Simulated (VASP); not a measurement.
Output of a VASP run:

### OUTCAR
```
 ion  position               nearest neighbor table
   1  0.500  0.500  0.500-   2 3.02   2 3.02   2 3.02   2 3.02   2 3.02   2 3.02
   2  0.000  0.000  0.000-   1 3.02   1 3.02   1 3.02   1 3.02   1 3.02   1 3.02
  LATTYP: Found a face centered cubic cell.
 ALAT       =     6.0433681400
 Subroutine PRICEL returns:
 Original cell was already a primitive cell.
 Subroutine GETGRP returns: Found 48 space group operations
The static configuration has the point symmetry O_h .
The dynamic configuration has the point symmetry O_h .
 Subroutine INISYM returns: Found 48 space group operations
 Subroutine IBZKPT returns following result:
 Found     47 irreducible k-points:

 Following reciprocal coordinates:
            Coordinates               Weight
  0.000000  0.000000  0.000000      1.000000
  0.100000  0.000000  0.000000      8.000000
  0.200000  0.000000  0.000000      8.000000
  0.300000  0.000000  0.000000      8.000000
  0.400000  0.000000  0.000000      8.000000
  0.500000  0.000000  0.000000      4.000000
  0.100000  0.100000  0.000000      6.000000
  0.200000  0.100000  0.000000     24.000000
  0.300000  0.100000  0.000000     24.000000
  0.400000  0.100000  0.000000     24.000000
  0.500000  0.100000  0.000000     24.000000
 -0.400000  0.100000  0.000000     24.000000
 -0.300000  0.100000  0.000000     24.000000
 -0.200000  0.100000  0.000000     24.000000
 -0.100000  0.100000  0.000000     12.000000
  0.200000  0.200000  0.000000      6.000000
  0.300000  0.200000  0.000000     24.000000
  0.400000  0.200000  0.000000     24.000000
  0.500000  0.200000  0.000000     24.000000
 -0.400000  0.200000  0.000000     24.000000
 -0.300000  0.200000  0.000000     24.000000
 -0.200000  0.200000  0.000000     12.000000
  0.300000  0.300000  0.000000      6.000000
  0.400000  0.300000  0.000000     24.000000
  0.500000  0.300000  0.000000     24.000000
 -0.400000  0.300000  0.000000     24.000000
 -0.300000  0.300000  0.000000     12.000000
  0.400000  0.400000  0.000000      6.000000
  0.500000  0.400000  0.000000     24.000000
 -0.400000  0.400000  0.000000     12.000000
  0.500000  0.500000  0.000000      3.000000
  0.300000  0.200000  0.100000     24.000000
  0.400000  0.200000  0.100000     48.000000
  0.500000  0.200000  0.100000     48.000000
 -0.400000  0.200000  0.100000     24.000000
  0.400000  0.300000  0.100000     24.000000
  0.500000  0.300000  0.100000     48.000000
 -0.400000  0.300000  0.100000     48.000000
 -0.300000  0.300000  0.100000     48.000000
 -0.200000  0.300000  0.100000     24.000000
   k-points           NKPTS =     47   k-points in BZ     NKDIM =     47   number of bands    NBANDS=     13
   number of dos      NEDOS =    301   number of ions     NIONS =      2
   total plane-waves  NPLWV =  21952
   dimension x,y,z NGX =    28 NGY =   28 NGZ =   28
   dimension x,y,z NGXF=    56 NGYF=   56 NGZF=   56
   ions per type =               1   1
   PREC   = accura    normal or accurate (medium, high low for compatibility)
   ISTART =      0    job   : 0-new  1-cont  2-samecut
   ICHARG =      2    charge: 1-file 2-atom 10-const
   ISPIN  =      1    spin polarized calculation?
   LNONCOLLINEAR =      F non collinear calculations
   LSORBIT =      F    spin-orbit coupling
   INIWAV =      1    electr: 0-lowe 1-rand  2-diag
   ENCUT  =  400.0 eV  29.40 Ry    5.42 a.u.   6.97  6.97  6.97*2*pi/ulx,y,z
   NELM   =    100;   NELMIN=  2; NELMDL= -5     # of ELM steps
   EDIFF  = 0.1E-05   stopping-criterion for ELM
   LREAL  =      F    real-space projection
   NLSPLINE    = F    spline interpolate recip. space projectors
   LMAXMIX     =    4 max onsite mixed and CHGCAR
   VOSKOWN=      0    Vosko Wilk Nusair interpolation
   EDIFFG = -.1E-01   stopping-criterion for IOM
   NSW    =     60    number of steps for IOM
   NBLOCK =      1;   KBLOCK =     60    inner block; outer block
   IBRION =      2    ionic relax: 0-MD 1-quasi-New 2-CG
...
```

File OSZICAR:
```
       N       E                     dE             d eps       ncg     rms          rms(c)
DAV:   1     0.104031447053E+03    0.10403E+03   -0.79083E+03  1232   0.143E+03
DAV:   2    -0.149315817713E+01   -0.10552E+03   -0.10338E+03  1312   0.339E+02
DAV:   3    -0.917912593479E+01   -0.76860E+01   -0.75447E+01  1557   0.908E+01
DAV:   4    -0.936955397036E+01   -0.19043E+00   -0.19028E+00  1397   0.158E+01
DAV:   5    -0.937621416208E+01   -0.66602E-02   -0.66598E-02  1672   0.290E+00    0.297E+00
DAV:   6    -0.934996505622E+01    0.26249E-01   -0.44859E-02  1583   0.281E+00    0.170E+00
DAV:   7    -0.934344985589E+01    0.65152E-02   -0.10557E-02  1552   0.125E+00    0.419E-01
DAV:   8    -0.934278278404E+01    0.66707E-03   -0.10626E-03  1595   0.383E-01    0.548E-02
DAV:   9    -0.934279171649E+01   -0.89324E-05   -0.62861E-05  1462   0.708E-02    0.214E-02
DAV:  10    -0.934279387488E+01   -0.21584E-05   -0.34573E-06  1437   0.181E-02    0.455E-03
DAV:  11    -0.934279382592E+01    0.48966E-07   -0.36999E-07   866   0.407E-03
   1 F= -.93427938E+01 E0= -.93423420E+01  d E =-.934279E+01
       N       E                     dE             d eps       ncg     rms          rms(c)
DAV:   1    -0.934396581737E+01   -0.11719E-02   -0.25988E-02  1507   0.299E+00    0.183E-01
DAV:   2    -0.934305662346E+01    0.90919E-03   -0.16094E-03  1487   0.793E-01    0.811E-02
DAV:   3    -0.934283671094E+01    0.21991E-03   -0.63541E-04  1490   0.455E-01    0.118E-02
DAV:   4    -0.934283011094E+01    0.66000E-05   -0.19976E-05  1367   0.531E-02    0.576E-03
DAV:   5    -0.934282736614E+01    0.27448E-05   -0.14782E-06   892   0.134E-02    0.171E-03
DAV:   6    -0.934282725409E+01    0.11206E-06   -0.53394E-07   661   0.134E-02
   2 F= -.93428273E+01 E0= -.93423917E+01  d E =-.334282E-04
```

### OUTCAR
```
------------------------ aborting loop because EDIFF is reached ----------------------------------------
  FORCE on cell =-STRESS in cart. coord.  units (eV):
  Direction    XX          YY          ZZ          XY          YZ          ZX
  --------------------------------------------------------------------------------------
  Total       -0.0145347     -0.0145347     -0.0145347      0.0000000      0.0000000     -0.0000000
  in kB       -0.4209015     -0.4209015     -0.4209015      0.0000000      0.0000000     -0.0000000
  external PRESSURE =      -0.4209015 kB  Pullay stress =       0.0000000 kB
  volume of cell :       55.33
      direct lattice vectors                 reciprocal lattice vectors
    -0.000000000  3.024372814  3.024372814    -0.165323533  0.165323533  0.165323533
     3.024372814  0.000000000  3.024372814     0.165323533 -0.165323533  0.165323533
     3.024372814  3.024372814  0.000000000     0.165323533  0.165323533 -0.165323533
  FREE ENERGIE OF THE ION-ELECTRON SYSTEM (eV)
  ---------------------------------------------------
  free  energy   TOTEN  =        -9.3428272541 eV

  energy  without entropy=       -9.3415207270  energy(sigma->0) =       -9.34239175

 reached required accuracy - stopping structural energy minimisation
```
(Selected blocks of OUTCAR.)

### POSCAR
```
SnSb
1
   -0.0000000000     3.0216840700     3.0216840700
    3.0216840700    -0.0000000000     3.0216840700
    3.0216840700     3.0216840700     0.0000000000
Sn Sb
1 1
Direct
  0.5000000000   0.5000000000   0.5000000000
  0.0000000000   0.0000000000   0.0000000000
```

Question: Reconstruct the remaining input files.

Answer: This is not unique; one that fits is the input of the run itself, LDA (Ceperley-Alder, Perdew-Zunger), plane waves, VASP's LDA PAW potentials (set 64).

### KPOINTS
```
Automatic mesh
0
Gamma
10 10 10
0 0 0
```

**INCAR**
```
SYSTEM  =  SnSb
PREC  =  Accurate; ENCUT  =  400; LREAL  =  .False.
LASPH  =  .True.
EDIFF  =  1E-6; NELM  =  100; ALGO  =  Normal
LMAXMIX  =  4
ISMEAR  =  1; SIGMA  =  0.1
IBRION  =  2; NSW  =  60; ISIF  =  3
EDIFFG  =  -0.01
LWAVE  =  .False.; LCHARG  =  .False.
```

POTCAR, in this order: Sn_d Sb (LDA.64 set). Program: vasp_std.

The structure comes from a computed database's SnSb entry (Fm-3m); how it stands against other phases isn't given here. This run relaxes it. Symmetry was kept, so distortions that lower it aren't found. The start is the result of an earlier pass. The electron count is odd and the run is not spin-polarised, which forces a metal.
